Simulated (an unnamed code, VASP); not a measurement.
**InP (honeycomb InP, 2 layers, AB stacking) in two plane-wave programs**

Aim: how closely do two programs agree when they are given the same cell, functional and k mesh? Of the first pair: The structure shown is the start of the unnamed-code relaxation below; VASP solves that cell, so the two are compared at the walk's first step.

Method: plane waves, with VASP 6.6.1 beside it; PBE with D3(BJ), in the unnamed code.

## (1) The structure

The cell holds 4 atoms: 2 P and 2 In. Cell: a = 4.250 Å, b = 4.250 Å, c = 20.300 Å, α = 90.0°, β = 90.0°, γ = 120.0°. Vacuum lies along c.

## (2) the unnamed code: relaxation, PBE with D3(BJ)

The unnamed code runs on its default PAW (the set named soft_2) files.

The two programs are compared at the cell with which this relaxation starts, whose forces are those of its first step.

The input, input.yaml:

```yaml
crystal:
  lattice:
    - [4.25, 0.0, 0.0]
    - [-2.125, 3.6806079661, 0.0]
    - [0.0, 0.0, 20.3]
  atoms:
    - { symbol: P, position: [0.6666666667, 0.3333333333, 0.39408867] }
    - { symbol: In, position: [0.3333333333, 0.6666666667, 0.4187192118] }
    - { symbol: P, position: [0.0, 0.0, 0.5812807882] }
    - { symbol: In, position: [0.6666666667, 0.3333333333, 0.60591133] }
kpoints:
  mp_grid: { grid: [6, 6, 1] }
hamiltonian:
  xc: pbe
  dispersion: d3bj
scf:
  occupations: { method: fermi_dirac, width: 0.05 }
  convergence: { dr2_threshold: 1.0e-08 }
efield:
  axis: 3
  dipole_correction: true
  ramp_position: 0.97
  ramp_width: 0.04
relax:
  f_tol: 0.01
  cell: { fix: [c, alpha, beta] }
output:
  write_potential: true
  write_density: true
  volumetric_format: npy
```

The run is started by

```
$ dft run input.yaml --threads 4 --pin off --max-ram 8192MiB --backend cpu --events-out ev --progress --plain --runs-dir out
```

Numbers of over 12 decimals in the logs are rounded to 6 here.

Output:

```text
Warning: relax.cell: scf.convergence.dr2_threshold = 1e-8 eV is looser than the 4e-10 eV advised for a relaxation that steers and ends on the stress (1e-10 eV for each atom of the cell: 4). What an SCF threshold leaves in a stress goes as its square root, and in the free energy as the threshold itself, and one threshold admits the most on a small cell: [figures from the program's tests cut] Set scf.convergence.dr2_threshold to 4e-10 eV or tighter. The threshold is an SCF's pass mark: one that does not reach it within its budget of iterations ends unconverged, or closes short of it on a stop that the run arms, and scf.convergence.dr2_threshold's page says what that costs each kind of run
Engine: dft, aarch64-unknown-linux-gnu
Pseudopotentials: kind: paw
Pseudopotential: P, paw, valence charge 5, recommended cutoff 420 eV (normal), P.paw
Pseudopotential: In, paw, valence charge 13, recommended cutoff 420 eV (normal), In.paw
Functional definition: PBE
  parameter kappa = 0.804
  parameter beta = 0.066725
  exchange = pbe_x(kappa = kappa, mu = beta*pi^2/3)
  correlation = pbe_c(beta = beta)
Crystal: 4 atoms, lattice volume = 317.544 Å³
Basis set: ecut = 420 eV, 6193 PW (Γ), exchange–correlation on 60×60×288 points (8 copies of the dense FFT grid, shifted against one another)
Bands: 22, of which v1, the nominal top of the filled ones, is band 18 counted from 1 (17 counted from 0)
Symmetry: 6 space group operations
Space group: P3m1 (ITA 156), of the structure as read, at distance tolerance 6.8e-5 Å
k-points: 7 of 36 (time reversal used)
Non-local potential: P, projectors of the file, l = 0: 2, l = 1: 2, l = 2: 2
Non-local potential: In, projectors of the file, l = 0: 2, l = 1: 2, l = 2: 2, l = 3: 2
PAW form: soft (Blöchl's): semilocal exchange-correlation on the pseudo side does not see the compensation charge
PAW one-centre angular grid: P, 110 points (default); XC on 64 Gauss nodes
PAW one-centre angular grid: In, 590 points (default); XC on 64 Gauss nodes
Initial density: superposition of atomic densities (neutral atoms: chi_scale 0, normalization atom), corrected by the library's trained network
Initial wavefunctions: pseudopotential atomic-orbital guess
Functional: x = pbe(κ = 0.804, μ = 0.219515), c = pbe(β = 0.066725)
SCF iter   1: F=—  HF=-12707.062598 eV  |F-HF|=—  |Δ(HF+E_count)|=         —  Δρ=2.13e-3  dr2=4.54e-2  ethr=1.77e-3  p=0.099 e·Å  D=5.66e-2 V/Å  ΔV_dip=-1.15 eV  dr2_dipole=9.98e-3  V_vac-E_F(+/−)=4.06/5.21 eV  ⟨swp⟩=8.9  Hψ=902  notcnv=0
efield: sawtooth ramp at fractional position 0.9700 (set: `efield.ramp_position`, or a place that a band, a saddle search or an elastic batch's reference lends), width 0.0400; the density the first Hamiltonian is built on has a dipole p = 0.099 e·Å; the dipole correction subtracts the counter field D = 5.66e-2 V/Å, which shifts the + side's vacuum level by -1.15 eV against the − side's; the planar-averaged density in the ramp window peaks in size at 2.1e-5 e/Å³
preconditioner: auto → Resta (q_TF=auto, 1.898 Å⁻¹)  ε∞=2.0  [insulator: Δε(μ)=0.820 eV  Ē_g=12.521 eV  σ=0.050 eV  W_gap=1.00  n_scr=42 (ndim 8)  ℏωp=12.5 eV  f_vac=0.595  D(μ)=0.00/eV (n_scr^D=0)  ε∞_Penn≈2.0  vacuum switching on, ρ_ref=1.1e-2 e/Å³]
SCF iter   2: F=—  HF=-12707.060153 eV  |F-HF|=—  |Δ(HF+E_count)|=   2.45e-3  Δρ=1.20e-3  dr2=2.04e-2  ethr=1.26e-4  p=0.153 e·Å  D=8.73e-2 V/Å  ΔV_dip=-1.77 eV  dr2_dipole=6.32e-3  V_vac-E_F(+/−)=3.73/5.50 eV  ⟨swp⟩=3.6  Hψ=401  notcnv=0
SCF iter   3: F=—  HF=-12707.057746 eV  |F-HF|=—  |Δ(HF+E_count)|=   2.41e-3  Δρ=5.99e-4  dr2=4.09e-3  ethr=5.66e-5  p=0.126 e·Å  D=7.19e-2 V/Å  ΔV_dip=-1.46 eV  dr2_dipole=9.69e-4  V_vac-E_F(+/−)=3.91/5.37 eV  ⟨swp⟩=2.4  Hψ=216  notcnv=0
SCF iter   4: F=—  HF=-12707.057776 eV  |F-HF|=—  |Δ(HF+E_count)|=   3.01e-5  Δρ=3.26e-4  dr2=7.17e-4  ethr=1.14e-5  p=0.134 e·Å  D=7.62e-2 V/Å  ΔV_dip=-1.55 eV  dr2_dipole=2.27e-5  V_vac-E_F(+/−)=3.87/5.42 eV  ⟨swp⟩=2.4  Hψ=195  notcnv=0
SCF iter   5: F=—  HF=-12707.057985 eV  |F-HF|=—  |Δ(HF+E_count)|=   2.09e-4  Δρ=1.17e-4  dr2=1.30e-4  ethr=1.99e-6  p=0.135 e·Å  D=7.72e-2 V/Å  ΔV_dip=-1.57 eV  dr2_dipole=2.29e-6  V_vac-E_F(+/−)=3.86/5.42 eV  ⟨swp⟩=2.6  Hψ=281  notcnv=0
SCF iter   6: F=—  HF=-12707.058024 eV  |F-HF|=—  |Δ(HF+E_count)|=   3.90e-5  Δρ=3.84e-5  dr2=6.23e-6  ethr=3.61e-7  p=0.136 e·Å  D=7.73e-2 V/Å  ΔV_dip=-1.57 eV  dr2_dipole=2.14e-9  V_vac-E_F(+/−)=3.86/5.43 eV  ⟨swp⟩=2.3  Hψ=216  notcnv=0
[...]
preconditioner: auto → Resta (q_TF=auto, 1.905 Å⁻¹)  ε∞=2.0  [insulator: Δε(μ)=1.027 eV  Ē_g=12.619 eV  σ=0.050 eV  W_gap=1.00  n_scr=42 (ndim 8)  ℏωp=12.6 eV  f_vac=0.613  D(μ)=0.00/eV (n_scr^D=0)  ε∞_Penn≈2.0  vacuum switching on, ρ_ref=1.2e-2 e/Å³]
SCF iter   2: F=—  HF=-12707.101721 eV  |F-HF|=—  |Δ(HF+E_count)|=   1.86e-2  Δρ=2.47e-3  dr2=2.94e-2  ethr=3.82e-4  p=0.142 e·Å  D=8.28e-2 V/Å  ΔV_dip=-1.68 eV  dr2_dipole=6.23e-4  V_vac-E_F(+/−)=3.54/5.22 eV  ⟨swp⟩=3.3  Hψ=333  notcnv=0
[...]
SCF 2 converged in 9 iterations: F = -12707.100334 eV  dr2 = 1.76e-9
relax step   2: F+E_penalty+E_count = -12707.10033384 eV  Δ(F+E_penalty+E_count) = -4.238e-2 eV  max|allowed force component| = 4.330e-3 eV/Å  Δτ_max = 0.1910 Å  P = +0.024 GPa  Ω = 310.775 Å³  energy of the carried Pulay correction = +4.931e-4 eV  fix = [c, alpha, beta]  reactions: c +0.008 GPa  (9 SCF iters, accepted)
Initial wavefunctions: pseudopotential atomic-orbital guess (no wavefunctions were taken with the density)
iter 1 solved again at ethr=5.61e-7 eV; its pass at ethr=3.10e-3 eV (dr2=2.02e-4 eV) is discarded
SCF iter   1: F=—  HF=-12707.099868 eV  |F-HF|=—  |Δ(HF+E_count)|=         —  Δρ=2.13e-5  dr2=2.47e-7  ethr=5.61e-7  p=0.133 e·Å  D=7.75e-2 V/Å  ΔV_dip=-1.57 eV  dr2_dipole=2.88e-13  V_vac-E_F(+/−)=3.74/5.31 eV  ⟨swp⟩=4.1  Hψ=1391  notcnv=0
efield: sawtooth ramp at fractional position 0.9700 (set: `efield.ramp_position`, or a place that a band, a saddle search or an elastic batch's reference lends), width 0.0400; the density the first Hamiltonian is built on has a dipole p = 0.133 e·Å; the dipole correction subtracts the counter field D = 7.75e-2 V/Å, which shifts the + side's vacuum level by -1.57 eV against the − side's; the planar-averaged density in the ramp window peaks in size at 1.0e-7 e/Å³
eigensolver tolerance schedule: the retry pair's looser diagonalisation over-reported the residual by 817.73 of it (diagonalisation noise at 0.17 of the residual, at the tolerance the schedule requests for it); recorded, not acted on — ethr = c·dr2/N_el stays at c = 1.0e-1
preconditioner: auto → Resta (q_TF=auto, 1.905 Å⁻¹)  ε∞=2.0  [insulator: Δε(μ)=1.002 eV  Ē_g=12.589 eV  σ=0.050 eV  W_gap=1.00  n_scr=42 (ndim 8)  ℏωp=12.6 eV  f_vac=0.610  D(μ)=0.00/eV (n_scr^D=0)  ε∞_Penn≈2.0  vacuum switching on, ρ_ref=1.1e-2 e/Å³]
SCF iter   2: F=—  HF=-12707.099795 eV  |F-HF|=—  |Δ(HF+E_count)|=   7.25e-5  Δρ=9.77e-6  dr2=4.87e-8  ethr=6.86e-10  p=0.133 e·Å  D=7.75e-2 V/Å  ΔV_dip=-1.57 eV  dr2_dipole=4.32e-11  V_vac-E_F(+/−)=3.74/5.31 eV  ⟨swp⟩=3.6  Hψ=372  notcnv=0
SCF iter   3: F=-12707.099795 eV  HF=-12707.099795 eV  |F-HF|=1.88e-9  |Δ(HF+E_count)|=   7.91e-8  Δρ=2.08e-6  dr2=4.23e-9  ethr=2.78e-11  p=0.133 e·Å  D=7.75e-2 V/Å  ΔV_dip=-1.57 eV  dr2_dipole=2.05e-10  V_vac-E_F(+/−)=3.74/5.31 eV  ⟨swp⟩=13.0  Hψ=1238  notcnv=0
SCF 3 converged in 3 iterations: F = -12707.099795 eV  dr2 = 4.23e-9
relax step   3: F+E_penalty+E_count = -12707.09979536 eV  Δ(F+E_penalty+E_count) = +5.385e-4 eV  max|allowed force component| = 4.291e-3 eV/Å  Δτ_max = 0.0000 Å  P = +0.023 GPa  Ω = 310.775 Å³  fix = [c, alpha, beta]  reactions: c +0.008 GPa  stress off target by 3.14e-2 GPa on what of the cell is left free  SCF on the basis re-selected at this cell (its energy is not comparable with the rows above)  (3 SCF iters)
basis re-selected at this cell: Δ(F+E_penalty+E_count) = +5.385e-4 eV, ΔP = -0.000 GPa vs the last step (what re-selecting the basis moved, of the pressure what is left beyond the Pulay correction that the steps carried, after the strain that the cell walked since its last selection, with what the two solves' SCF thresholds leave and, on support functions, any second-order correction that the steps lacked; it is no m [...]
SCF converged after 3 iterations
Free energy (F): -12707.099795 eV
Harris-Foulkes:  -12707.099795 eV  (|F-HF|=1.88e-9)
Internal energy: -12707.099783 eV  (E = F + TS)
E sigma→0 (E₀):  -12707.099789 eV
Entropy (-TS):   -0.000012 eV (-0.003 meV/atom)
Fermi energy:    -0.716452 eV
Dipole field:    D = 0.077483 V/Å  (p = 0.133072 e·Å, saw-weighted, corrected)
Work function:   Φ+ = 3.7381 eV   Φ− = 5.3110 eV
Levels:          The Fermi level and band energies are counted from a zero that moves with the ramp; work functions are not
--- Per-component energies (eV) ---
  E_band       = -391.137341
  E_kinetic    = 622.612281
  E_local      = -15246.938040  (includes V_loc(G=0)·N_el)
  E_nonlocal   = 802.295951
  E_hartree    = 7185.107418
  E_xc         = -551.249286
  E_vxc        = -316.846833  (∫ρ·V_xc dr)
  E_paw        = -9448.437962  (= ΣΔE_a)
  E_vpaw       = -621.599428  (= ΣTr[D̂ρ^β])
  E_aug_tail   = 0.000059  (compensation charges beyond the density's cutoff)
  E_efield     = 0.005155  (sawtooth field / dipole correction)
  E_vefield    = -0.879609  (∫n·V_field dr)
  E_ewald      = 3930.325239
  E_disp       = -0.820600  (pairwise vdW)
  E_smearing   = -0.000012  (= −TS)
  E_closure    = -0.000000  (closes the sum)
  Σ components = -12707.099795   (vs F -12707.099795, Δ=0.00e0)
--- Forces (eV/Å), atoms counted from 1 ---
  atom   1  P     -0.00000000     0.00000000    -0.00229764
  atom   2  In     0.00000000    -0.00000000    -0.00429149
  atom   3  P     -0.00000000     0.00000000     0.00369842
  atom   4  In     0.00000000    -0.00000000     0.00288697
  max |Σ_I F_I| component: 3.75e-6 eV/Å
--- Stress (GPa, compression-positive) ---
        0.031402       0.000000       0.000000
        0.000000       0.031402      -0.000000
        0.000000      -0.000000       0.007568
  P = ⅓ Tr σ = 0.0235 GPa (0.235 kbar)
--- Band table (eV; the first three rows and the last of 7) ---
  k-point 0: bands = [... 14 lower, -1.9094, -1.9094, -1.2748, -1.2748, -0.2723, 0.0792, 1.8877, 3.0473]
  k-point 1: bands = [... 14 lower, -2.9859, -2.3503, -1.7858, -1.6475, 0.6421, 1.2365, 2.0213, 2.8436]
  k-point 2: bands = [... 14 lower, -3.0249, -3.0098, -2.2506, -1.4460, 0.2864, 1.2055, 1.6935, 2.7491]
  k-point 6: bands = [... 14 lower, -4.5934, -4.0325, -1.7201, -1.3185, 0.6068, 0.8148, 3.8102, 4.0716]
--- Relaxed structure (2 steps of the walk, 2 accepted, 1 SCFs on fresh bases) ---
  F+E_penalty+E_count = -12707.09979536 eV   max|allowed force component| = 4.291e-3 eV/Å   (the final SCF, on the basis selected at the relaxed cell)
  cell:  # Å, volume = 310.7749 Å³
    - [4.204454, 0.0, 0]
    - [-2.102227, 3.641164, 0]
    - [0, 0, 20.3]
  atoms:
    - { symbol: P, position: [0.666667, 0.333333, 0.402084] }
    - { symbol: In, position: [0.333333, 0.666667, 0.428129] }
    - { symbol: P, position: [-2.6342365216974583e-17, -1.8503717076008884e-17, 0.572193] }
    - { symbol: In, position: [0.666667, 0.333333, 0.597594] }
```

It took 4.5 s on 4 threads of Arm Neoverse V2, shared host; peak memory 0.55 GiB.

## (3) VASP: single point, PBE with D3(BJ), start cell, pair 1

The same cell, functional, mesh and smearing now go to VASP, with its own data sets.

Lines of VASP's logs that name or quote its potential files are left out.

The input, INCAR:

```
SYSTEM = InP
PREC = Accurate
ENCUT = 400
EDIFF = 1E-06
NELM = 120
ISMEAR = -1
SIGMA = 0.05
LREAL = .FALSE.
ALGO = Normal
GGA = PE
IVDW = 12
NBANDS = 24
LORBIT = 11
LWAVE = .FALSE.
LCHARG = .FALSE.
ISIF = 2
LDIPOL = .TRUE.
IDIPOL = 3
DIPOL = 0.5 0.5 0.5
LVHAR = .TRUE.
LASPH = .TRUE.
GGA_COMPAT = .FALSE.
EFERMI = MIDGAP
NELMDL = -8
```

The input, POSCAR:

```
InP
1.0
    4.2500000000      0.0000000000      0.0000000000
   -2.1250000000      3.6806080000      0.0000000000
    0.0000000000      0.0000000000     20.3000000000
P In
2 2
Direct
    0.6666666214      0.3333332428      0.3940886700
    0.0000000000      0.0000000000      0.5812807882
    0.3333333786      0.6666667572      0.4187192118
    0.6666666214      0.3333332428      0.6059113300
```

The input, KPOINTS:

```
Automatic mesh
0
Gamma
6 6 1
0 0 0
```

Potentials, in the order of the species: P and In_d (PBE family, release 64).

The run is started by

```
$ mpirun -np 1 vasp_std
```

Output:

```text
[banner, memory and clock lines left out]
running    1 mpi-ranks, on    1 nodes
 distrk:  each k-point on    1 cores,    1 groups
 distr:  one band on    1 cores,    1 groups

 POSCAR found type information on POSCAR P In
 POSCAR found :  2 types and       4 ions
 LDA part: xc-table for (Slater+PW92), standard interpolation
 POSCAR, INCAR and KPOINTS ok, starting setup
 FFT: planning ... GRIDC
 FFT: planning ... GRID_SOFT
 FFT: planning ... GRID
 WAVECAR not read
 entering main loop
       N       E                     dE             d eps       ncg     rms          rms(c)
DAV:   1     0.251331165423E+03    0.25133E+03   -0.13258E+04   368   0.102E+03
DAV:   2     0.741703420070E+01   -0.24391E+03   -0.23927E+03   384   0.287E+02
DAV:   3    -0.155034595040E+02   -0.22920E+02   -0.22813E+02   416   0.116E+02
DAV:   4    -0.163233577738E+02   -0.81990E+00   -0.81929E+00   432   0.268E+01
DAV:   5    -0.163614329378E+02   -0.38075E-01   -0.38072E-01   504   0.444E+00
DAV:   6    -0.163624695127E+02   -0.10366E-02   -0.10366E-02   528   0.713E-01
DAV:   7    -0.163624965568E+02   -0.27044E-04   -0.27044E-04   512   0.108E-01
DAV:   8    -0.163624975026E+02   -0.94583E-06   -0.94550E-06   496   0.207E-02    0.745E+00
DAV:   9    -0.151451179999E+02    0.12174E+01   -0.30901E+00   544   0.250E+01    0.439E+00
DAV:  10    -0.151331547884E+02    0.11963E-01   -0.11605E+00   496   0.643E+00    0.174E+00
DAV:  11    -0.151172669355E+02    0.15888E-01   -0.12175E-01   464   0.325E+00    0.102E+00
DAV:  12    -0.151149629986E+02    0.23039E-02   -0.20188E-02   480   0.854E-01    0.253E-01
DAV:  13    -0.151148695112E+02    0.93487E-04   -0.22279E-03   472   0.385E-01    0.198E-01
DAV:  14    -0.151146123600E+02    0.25715E-03   -0.82900E-04   472   0.157E-01    0.718E-02
[...]
DAV:  20    -0.151148722637E+02   -0.47487E-04   -0.60727E-06   320   0.764E-03    0.618E-03
DAV:  21    -0.151149112919E+02   -0.39028E-04   -0.26039E-06   336   0.716E-03    0.458E-03
DAV:  22    -0.151149425940E+02   -0.31302E-04   -0.15935E-06   352   0.517E-03    0.228E-03
DAV:  23    -0.151149625126E+02   -0.19919E-04   -0.10315E-06   304   0.308E-03    0.226E-03
DAV:  24    -0.151149738734E+02   -0.11361E-04   -0.75114E-07   304   0.223E-03    0.655E-04
DAV:  25    -0.151149758483E+02   -0.19749E-05   -0.63712E-08   312   0.942E-04    0.539E-04
DAV:  26    -0.151149777742E+02   -0.19258E-05   -0.96406E-08   232   0.969E-04    0.274E-04
DAV:  27    -0.151149780929E+02   -0.31878E-06   -0.97238E-09   312   0.512E-04
   1 F= -.15869118E+02 E0= -.15869041E+02  d E =-.153491E-03
```

Hardware: 1 MPI rank of Intel Xeon Platinum 8259CL at 2.50GHz (Skylake/Cascade Lake), shared host.

(Part 1 of 2 ends here.)

[Lines on the potential files, build, host, timing and source positions are cut from VASP's logs without a mark.]

[Logs are printed without paths, hosts, clocks, repeated set-up lines and the standing remarks that a program may print on its own settings, such as how far it seeks lower states.]

[Hosts, paths, dates, database ids (printed as entryN), source tags and the programs' standing remarks are cut or masked in the printed files.]

[VASP runs that did not converge can be left out without a line of their own.]
